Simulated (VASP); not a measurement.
# PS3F (P1) in VASP: single point with r2SCAN

Aim: the single point of PS3F with r2SCAN.

Program: VASP 6.6.1. These are calculated values, not measurements. Logs are shortened: lines on timing, memory, paths and dates and some standing lists are left out, and cuts for length are marked.

### Step 1. The cell of the first run

The typed cell holds 10 atoms: a = 6.427 Å, b = 6.301 Å, c = 6.321 Å, α = 61.37°, β = 60.63°, γ = 65.76°.

### Step 2. Single point, r2SCAN

Contents of POSCAR:

```
PS3F
1.0
    5.3811084800      3.5138097100     -0.0139985500
    5.3071567400     -3.3964966700      0.0143942400
    3.6496728200      0.0615664100     -5.1609923200
F P S
2 2 6
Direct
    0.2378720000      0.7634300000      0.0020410000
    0.7532380000      0.2535220000      0.9987800000
    0.1546160000      0.1614710000      0.4152620000
    0.8461720000      0.8513380000      0.5741210000
    0.7835920000      0.2277580000      0.4880480000
    0.2231350000      0.7651080000      0.5033880000
    0.2058350000      0.1916360000      0.6726520000
    0.8059400000      0.7934170000      0.3316050000
    0.3220920000      0.3211250000      0.0605140000
    0.6765020000      0.6821890000      0.9424350000
```

Contents of INCAR.step1:

```
  PREC = Accurate
  ENCUT = 520
  ISMEAR = -5
  SIGMA = 0.1173
  LREAL = F
  LASPH = T
  NELM = 100
  NBANDS = 41
  GGA = PE
  ALGO = Normal
  EDIFF = 1E-4
  LWAVE = T
  LCHARG = F
```

Contents of INCAR.step2:

```
  PREC = Accurate
  ENCUT = 520
  EDIFF = 1E-7
  ISMEAR = -1
  SIGMA = 0.1173
  LREAL = F
  LASPH = T
  NELM = 100
  ALGO = Normal
  ISIF = 2
  LWAVE = F
  LCHARG = F
  METAGGA = R2SCAN
  LMIXTAU = T
  LORBIT = 10
  NBANDS = 41
  ISTART = 1
```

Contents of KPOINTS:

```
Automatic mesh
0
Gamma
  4 4 4
  0.5 0.5 0
```

Potentials or basis: VASP PAW PBE potentials, release 64 (F, P, S).

The run is started by

```sh
$ cat potpaw_PBE.64/F/POTCAR potpaw_PBE.64/P/POTCAR potpaw_PBE.64/S/POTCAR > POTCAR
$ cp INCAR.step1 INCAR
$ mpirun -np 1 vasp_std > vasp.out
$ cp INCAR.step2 INCAR
$ mpirun -np 1 vasp_std > vasp.out
```

OUTCAR:

```text
PREC = Accurate
   ENCUT = 520
   EDIFF = 1E-7
   ISMEAR = -1
   LREAL = F
   LASPH = T
   NELM = 100
   ISIF = 2
   METAGGA = R2SCAN
   LORBIT = 10
   ISTART = 1

 ion  position               nearest neighbor table
   1  0.238  0.763  0.002-
   2  0.753  0.254  0.999-
   3  0.155  0.161  0.415-   9 1.89   7 1.91   5 2.09   6 2.18   4 2.85
   4  0.846  0.851  0.574-   8 1.88  10 1.96   5 2.07   6 2.11   3 2.85
   5  0.784  0.228  0.488-   4 2.07   3 2.09
   6  0.223  0.765  0.503-   4 2.11   3 2.18
   7  0.206  0.192  0.673-   3 1.91
   8  0.806  0.793  0.332-   4 1.88
   9  0.322  0.321  0.061-   3 1.89
  10  0.677  0.682  0.942-   4 1.96

  LATTYP: Found a triclinic cell.
 ALAT       =     6.4267708152
 B/A-ratio  =     4.0186044732
 C/A-ratio  =     1.0012583667
 COS(alpha) =     0.0013528614
 COS(beta)  =     0.5168742279
 COS(gamma) =     0.8379587554

  Lattice vectors:

 A1 = (  -5.3811084800,  -3.5138097100,   0.0139985500)
 A2 = ( -23.3687193400,  -3.7542555700,  10.3355875000)
 A3 = (  -1.7314356600,  -3.4522433000,  -5.1469937700)

Analysis of symmetry for initial positions (statically):
=====================================================================
 Subroutine PRICEL returns:
 Original cell was already a primitive cell.

 Routine SETGRP: Setting up the symmetry group for a
 triclinic supercell.

 Subroutine GETGRP returns: Found  1 space group operations
 (whereof  1 operations were pure point group operations)
 out of a pool of  2 trial point group operations.

The static configuration has the point symmetry C_1 .

Analysis of symmetry for dynamics (positions and initial velocities):
=====================================================================
 Subroutine PRICEL returns:
 Original cell was already a primitive cell.

 Routine SETGRP: Setting up the symmetry group for a
 triclinic supercell.

 Subroutine GETGRP returns: Found  1 space group operations
 (whereof  1 operations were pure point group operations)
 out of a pool of  2 trial point group operations.

The dynamic configuration has the point symmetry C_1 .

 Subroutine INISYM returns: Found  1 space group operations
 (whereof  1 operations are pure point group operations),
 and found     1 'primitive' translations

----------------------------------------------------------------------------------------

                                     Primitive cell

  volume of cell :     190.5727

  direct lattice vectors                    reciprocal lattice vectors
     5.381108480  3.513809710 -0.013998550     0.091977540  0.144001377  0.066761110
     5.307156740 -3.396496670  0.014394240     0.095154680 -0.145460348  0.065554831
     3.649672820  0.061566410 -5.160992320     0.000015913 -0.000796281 -0.193759433

  length of vectors
     6.426770815  6.300976868  6.321371991     0.183448386  0.185770185  0.193761070

  position of ions in fractional coordinates (direct lattice)
     0.237872000  0.763430000  0.002041000
     0.753238000  0.253522000  0.998780000
     0.154616000  0.161471000  0.415262000
     0.846172000  0.851338000  0.574121000
     0.783592000  0.227758000  0.488048000
     0.223135000  0.765108000  0.503388000
     0.205835000  0.191636000  0.672652000
     0.805940000  0.793417000  0.331605000
     0.322092000  0.321125000  0.060514000
     0.676502000  0.682189000  0.942435000

  ion indices of the primitive-cell ions
   primitive index   ion index
                 1           1
                 2           2
                 3           3
                 4           4
                 5           5
                 6           6
                 7           7
                 8           8
                 9           9
                10          10

----------------------------------------------------------------------------------------

 KPOINTS: Automatic mesh

Automatic generation of k-mesh.
 Grid dimensions read from file:
 generate k-points for:    4    4    4

 Generating k-lattice:

  Cartesian coordinates                     Fractional coordinates (reciprocal lattice)
     0.022994385  0.036000344  0.016690278     0.250000000  0.000000000  0.000000000
     0.023788670 -0.036365087  0.016388708    -0.000000000  0.250000000  0.000000000
     0.000003978 -0.000199070 -0.048439858    -0.000000000  0.000000000  0.250000000

  Length of vectors
     0.045862097  0.046442546  0.048440268

  Shift w.r.t. Gamma in fractional coordinates (k-lattice)
     0.500000000  0.500000000  0.000000000

 Subroutine IBZKPT returns following result:
 ===========================================

 Found     32 irreducible k-points:

 Following reciprocal coordinates:
            Coordinates               Weight
  0.125000  0.125000  0.000000      2.000000
  0.375000  0.125000  0.000000      2.000000
 -0.375000  0.125000  0.000000      2.000000
 -0.125000  0.125000 -0.000000      2.000000
  0.125000  0.375000  0.000000      2.000000
  0.375000  0.375000  0.000000      2.000000
[... 16 lines left out ...]
 -0.375000 -0.125000  0.250000      2.000000
 -0.125000 -0.125000  0.250000      2.000000
 [... further k-points ...]
   k-points           NKPTS =     32   k-points in BZ     NKDIM =     32   number of bands    NBANDS=     41
   number of dos      NEDOS =    301   number of ions     NIONS =     10
   total plane-waves  NPLWV = 110592
   dimension x,y,z NGX =    48 NGY =   48 NGZ =   48
   dimension x,y,z NGXF=    96 NGYF=   96 NGZF=   96
   ions per type =               2   2   6
   NGX,Y,Z   is equivalent  to a cutoff of  12.42, 12.66, 12.62 a.u.
   NGXF,Y,Z  is equivalent  to a cutoff of  24.83, 25.33, 25.25 a.u.
 SYSTEM =  unknown system
   PREC   = accura    normal or accurate (medium, high low for compatibility)
   ISTART =      1    job   : 0-new  1-cont  2-samecut
   ICHARG =      0    charge: 1-file 2-atom 10-const
   ISPIN  =      1    spin polarized calculation?
   LNONCOLLINEAR =      F non collinear calculations
   LSORBIT =      F    spin-orbit coupling
   LASPH  =      T    aspherical Exc in radial PAW
   ENCUT  =  520.0 eV  38.22 Ry    6.18 a.u.  11.95 11.72 11.75*2*pi/ulx,y,z
   NELM   =    100;   NELMIN=  2; NELMDL=  0     # of ELM steps
   EDIFF  = 0.1E-06   stopping-criterion for ELM
   LREAL  =      F    real-space projection
   EDIFFG = 0.1E-05   stopping-criterion for IOM
   NSW    =      0    number of steps for IOM
   IBRION =     -1    ionic relax: 0-MD 1-quasi-New 2-CG
   NFREE  =      0    steps in history (QN), initial steepest desc. (CG)
   ISIF   =      2    stress and relaxation
   ISYM   =      2    0-nonsym 1-usesym 2-fastsym
   POTIM  = 0.5000    time-step for ionic-motion
   TEBEG  =    0.0;   TEEND  =   0.0 temperature during run
   PSTRESS=    0.0 pullay stress
   NELECT =      60.0000    total number of electrons
   NUPDOWN=      -1.0000    fix difference up-down
   EMIN   =  10.00;   EMAX   =-10.00  energy-range for DOS
   EFERMI =   0.00;   METHOD = LEGACY
   ISMEAR =    -1;   SIGMA  =   0.12  broadening in eV -4-tet -1-fermi 0-gaus
   EFERMI_NEDOS =   21; number of points for ismear=-14 and -15
   IALGO  =     38    algorithm
   IMIX   =      4    mixing-type and parameters
     AMIX     =   0.40;   BMIX     =  1.00
     AMIX_MAG =   1.60;   BMIX_MAG =  1.00
  volume/ion in A,a.u.               =      19.06       128.60
  Fermi-wavevector in a.u.,A,eV,Ry     =   1.113709  2.104605 16.875953  1.240348
  Thomas-Fermi vector in A             =   2.250296
   LORBIT       =     10    0 simple, 1 ext, 2 COOP (PROOUT), +10 PAW based schemes
   METAGGA = R2SCAN    functional components
   LHFCALC =     F    Hartree Fock is set to
   AEXX    =    0.0000 exact exchange contribution
   IVDW    =     0    specifies the selected vdW correction
   LEPSILON=     F    determine dielectric tensor
   LRPA    =     F    only Hartree local field effects (RPA)
 non-spin polarized calculation
  energy-cutoff  :      520.00
  volume of cell :      190.57
 maximum number of plane-waves:      5154
   NGX = 23   NGY = 23   NGZ = 23

 number of electron      60.0000004 magnetization

 Free energy of the ion-electron system (eV)
  ---------------------------------------------------
  ext. energy  EPLUGINS =         0.00000000
  ---------------------------------------------------
  free energy    TOTEN  =       -71.91822597 eV

  energy without entropy =      -71.53001405  energy(sigma->0) =      -71.72412001

 E-fermi :   2.7085     XC(G=0):  -9.7163

 val. band max:        2.7034392500   @ k =   0.1250   0.1250   0.5000
 cond. band min:       2.7131254969   @ k =   0.3750   0.3750   0.2500
 fundamental gap:      0.0096862469
 Fermi energy:         2.7084816824

 k-point     1 :       0.1250    0.1250    0.0000
  band No.  band energies     occupation
      1     -19.6539      2.00000
      2     -19.5256      2.00000
      3     -14.7160      2.00000
      4     -12.9699      2.00000
      5     -11.0637      2.00000
      6     -10.7990      2.00000
[... 33 lines left out ...]
     40       9.4102      0.00000
     41      10.2683      0.00000

 k-point     2 :       0.3750    0.1250    0.0000
  band No.  band energies     occupation
      1     -19.6452      2.00000
      2     -19.5325      2.00000
      3     -14.6626      2.00000
      4     -13.0700      2.00000
      5     -11.1161      2.00000
      6     -10.8756      2.00000
[... 957 lines left out ...]
     40       9.3329      0.00000
     41      10.5285      0.00000

 k-point    24 :      -0.1250   -0.1250    0.2500
  band No.  band energies     occupation
      1     -19.6503      2.00000
      2     -19.5251      2.00000
      3     -14.6962      2.00000
      4     -13.0031      2.00000
      5     -11.1059      2.00000
      6     -10.8545      2.00000
[... 33 lines left out ...]
     40       9.6244      0.00000
     41      10.3981      0.00000

 [... further k-points ...]
[... 5 lines left out ...]
  --------------------------------------------------------------------------------------
  -------------------------------------------------------------------------------------
  Total        8.6276851      1.5125676      8.2158234      0.6120664      0.5246994     -1.7706743
  in kB       72.5344313     12.7164157     69.0718389      5.1457473      4.4112382    -14.8863630
  external PRESSURE =      51.4408953 kB  Pullay stress =       0.0000000 kB

 VOLUME and BASIS-vectors are now :
 -----------------------------------------------------------------------------
  energy-cutoff  :      520.00
  volume of cell :      190.57
      direct lattice vectors                 reciprocal lattice vectors
     5.381108480  3.513809710 -0.013998550     0.091977540  0.144001377  0.066761110
     5.307156740 -3.396496670  0.014394240     0.095154680 -0.145460348  0.065554831
     3.649672820  0.061566410 -5.160992320     0.000015913 -0.000796281 -0.193759433

 POSITION                                       TOTAL-FORCE (eV/Angst)
 -----------------------------------------------------------------------------------
      5.33911     -1.75702     -0.00287         0.041493     -0.136727      0.111227
      9.04396      1.84714     -5.16159         0.155208     -0.209708      0.014129
      3.20453      0.02042     -2.14300        -1.329019      0.648115     -1.047832
     11.16688      0.11707     -2.96262         1.147976      0.652808     -0.728910
      7.20656      2.00986     -2.52650         0.138943     -0.588321     -0.148750
      7.09846     -1.78364     -2.59009         0.258233     -0.462625      0.016913
      4.57962      0.11379     -3.47167         1.373380      0.091846     -0.637931
      9.75789      0.15750     -1.71127        -2.028153     -0.029298      1.097729
      3.65833      0.04480     -0.31220         0.490141      0.027595      1.430024
     10.70039      0.11807     -4.86355        -0.248202      0.006316     -0.106599
 -----------------------------------------------------------------------------------
    total drift:                                0.000516     -0.000493      0.000227

  FREE ENERGIE OF THE ION-ELECTRON SYSTEM (eV)
  ---------------------------------------------------
  free  energy   TOTEN  =       -71.9182259714 eV

  energy  without entropy=      -71.5300140509  energy(sigma->0) =      -71.72412001

 total charge

# of ion       s       p       d       tot
------------------------------------------
    1        1.762   4.214   0.000   5.976
    2        1.761   4.215   0.000   5.976
    3        0.968   1.465   0.000   2.434
    4        0.966   1.466   0.000   2.432
    5        1.371   2.353   0.000   3.723
    6        1.373   2.313   0.000   3.686
    7        1.382   2.297   0.000   3.680
    8        1.379   2.333   0.000   3.711
    9        1.391   2.288   0.000   3.679
   10        1.395   2.231   0.000   3.625
--------------------------------------------------
tot         13.748  25.175   0.000  38.923
```

Wall time 15 min (1 thread of Intel Xeon Platinum 8488C (Sapphire Rapids), shared host); peak memory 0.46 GiB.

Results:

```yaml
Free_energy: -71.9182 eV
Pressure: 5.1 GPa
Largest_force: 2.306 eV/Å
Band_gap_on_the_k_mesh: zero (bands 30 and 31 overlap by 0.41 eV)
Valence_electrons_inside_the_program's_atomic_spheres: F 5.98; P 2.43; S 3.72, 3.69, 3.68, 3.71, 3.62 (each value once)
```

Forces on the atoms (eV/Å):
```
F    0.041 -0.137  0.111
F    0.155 -0.210  0.014
P   -1.329  0.648 -1.048
P    1.148  0.653 -0.729
S    0.139 -0.588 -0.149
S    0.258 -0.463  0.017
S    1.373  0.092 -0.638
S   -2.028 -0.029  1.098
S    0.490  0.028  1.430
S   -0.248  0.006 -0.107
```

Caveat: the stress differs along the axes, from 1 to 7 GPa; the PAW data sets were made with another functional, which shifts forces and pressure a little.
